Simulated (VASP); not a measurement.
VASP input:

**INCAR**
```
LWAVE = .FALSE.
NSW = 60
IBRION = 2
ISMEAR = 1   ! Methfessel-Paxton
LMAXMIX = 4   ! l cut-off of mixed one-centre charges
SYSTEM = CoSn
ENCUT = 400   ! plane-wave cut-off (eV)
PREC = Accurate
SIGMA = 0.1   ! width (eV)
NELM = 100
LORBIT = 10
LCHARG = .FALSE.
EDIFF = 1E-6   ! SCF stop (eV)
ALGO = Normal
LASPH = .TRUE.   ! aspherical one-centre terms
EDIFFG = -0.02   ! ionic stop
GGA = PE
ISIF = 3   ! ions, shape and volume
MAGMOM = ...
ISPIN = 2
LREAL = .FALSE.   ! projection in real space or not
```

**KPOINTS**
```
Automatic mesh
0
Gamma
6 6 7
0 0 0
```

### POSCAR
```
CoSn
1.0
  2.6467932732  -4.5843803189   0.0000000000
  2.6467932732   4.5843803189   0.0000000000
  0.0000000000   0.0000000000   4.2192864714
Co Sn
3 3
direct
  0.5000000000   0.0000000000   1.0000000000
  0.5000000000   0.5000000000   1.0000000000
  0.0000000000   0.5000000000   1.0000000000
  0.0000000000   0.0000000000   1.0000000000
  0.3333330000   0.6666670000   0.5000000000
  0.6666670000   0.3333330000   0.5000000000
```

POTCAR, in this order: Co Sn_d (PBE.64 set). Program: vasp_std.

Task: Translate this PBE calculation to the unnamed code.

Result: One equivalent input (not run):
Unnamed-code input:
```yaml
crystal:
  lattice:
    - [2.6467933, -4.5843803, 0.0000000]
    - [2.6467933, 4.5843803, 0.0000000]
    - [0.0000000, 0.0000000, 4.2192865]
  atoms:
    - { symbol: Co, position: [0.5000000, 0.0000000, 1.0000000] }
    - { symbol: Co, position: [0.5000000, 0.5000000, 1.0000000] }
    - { symbol: Co, position: [0.0000000, 0.5000000, 1.0000000] }
    - { symbol: Sn, position: [0.0000000, 0.0000000, 1.0000000] }
    - { symbol: Sn, position: [0.3333330, 0.6666670, 0.5000000] }
    - { symbol: Sn, position: [0.6666670, 0.3333330, 0.5000000] }
kpoints:
  mp_grid: { grid: [6, 6, 7] }
hamiltonian:
  xc: pbe
  pseudopotentials: { kind: paw }
magnetization: { spin_polarized: true }
scf:
  occupations: { method: methfessel_paxton, width: 0.1 }
  max_iter: 100
relax:
  max_steps: 60
  f_tol: 0.02
  cell: {}
output: { forces: true, stress: true, eigenvalues: true }
```
Limits of the translation: each code has its own PAW files, so the cut-off isn't converted (ENCUT is set for VASP's; basis.ecutwfc is left out, and the unnamed code then takes the one that its files recommend); the unnamed code stops its SCF on the density residual and VASP on the energy change (EDIFF).

The compound is CoSn in the sg191 structure. This run relaxes it. The VASP run started spin-polarised and ended non-magnetic (0 μB per cell). The starting moments are left out of both inputs; in the unnamed code, set them by site to match MAGMOM. Symmetry was kept, so distortions that lower it aren't found. The start is the result of an earlier pass.
